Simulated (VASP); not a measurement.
VASP runs on CdSe (wurtzite) share one base input (PBE GGA, plane waves, VASP's PBE PAW potentials (set 64)) and change the settings named in each case.

**KPOINTS**
```
kpoints
0
gamma
  7 7 4
0 0 0
```

**INCAR**
```
# general
SYSTEM =CdSe
PREC   =Accurate
ENCUT  =400
LREAL  =.FALSE.
LASPH  =.TRUE.

# electronic loop
EDIFF  =1E-6
NELM   =100
ALGO   =Normal
LMAXMIX=4

# smearing
ISMEAR =0
SIGMA  =0.05

# functional
GGA    =PE

# ions
ISIF   =2

# output
LWAVE  =.FALSE.
LCHARG =.FALSE.
```

File POSCAR:
```
CdSe
1
    2.1500000000    -3.7239090000     0.0000000000
    2.1500000000     3.7239090000     0.0000000000
    0.0000000000     0.0000000000     7.0100000000
Cd Se
2 2
Direct
  0.6666670000   0.3333330000   0.5000000000
  0.3333330000   0.6666670000   0.0000000000
  0.6666670000   0.3333330000   0.8760000000
  0.3333330000   0.6666670000   0.3760000000
```

POTCAR, in this order: Cd Se (PBE.64 set). Program: vasp_std.

| change | electronic steps |
|---|---|
| base run | 14 |
| NBANDS = 19 | 14 |
| NBANDS = 20 | 14 |
| NBANDS = 26 | 14 |
| NBANDS = 44 | 14 |

The compound is CdSe in the wurtzite structure. The cell was not relaxed at this level.
